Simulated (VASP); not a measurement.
Given:

```
CELL_PARAMETERS angstrom
      3.94530     0.00000     0.00000
      0.00000     3.94530     0.00000
      0.00000     0.00000     3.94530
ATOMIC_POSITIONS crystal
  Ti 0.00000 0.00000 0.00000
  Pt 0.00000 0.50000 0.53802
  Pt 0.50000 0.00000 0.50000
  Pt 0.50000 0.50000 0.00000
```

Calculation: PBE GGA, VASP's PBE PAW potentials (set 64) (plane waves; VASP 6.6.1). Settings: 480 eV cut-off, 8×8×8 Γ-centred mesh, first-order Methfessel-Paxton smearing of 0.10 eV, potentials Ti_sv Pt.

### Question
Which forces act on the atoms, in eV/Å?

### Answer

```json
[
 {"atom": "Ti1", "Fx": "0.000", "Fy": "0.000", "Fz": "0.255"},
 {"atom": "Pt2", "Fx": "0.000", "Fy": "0.000", "Fz": "-1.171"},
 {"atom": "Pt3", "Fx": "0.000", "Fy": "0.000", "Fz": "-0.040"},
 {"atom": "Pt4", "Fx": "0.000", "Fy": "0.000", "Fz": "0.955"}
]
```

### Question
Give the stress tensor in GPa (positive for a compressed cell).

### Answer

```
2.01  0.00  0.00
0.00  0.29  0.00
0.00  0.00  1.96
```
The pressure is its mean diagonal, 1.42 GPa.

The compound is Pt3Ti in the L1_2 structure. This cell was strained or had an atom moved on purpose.
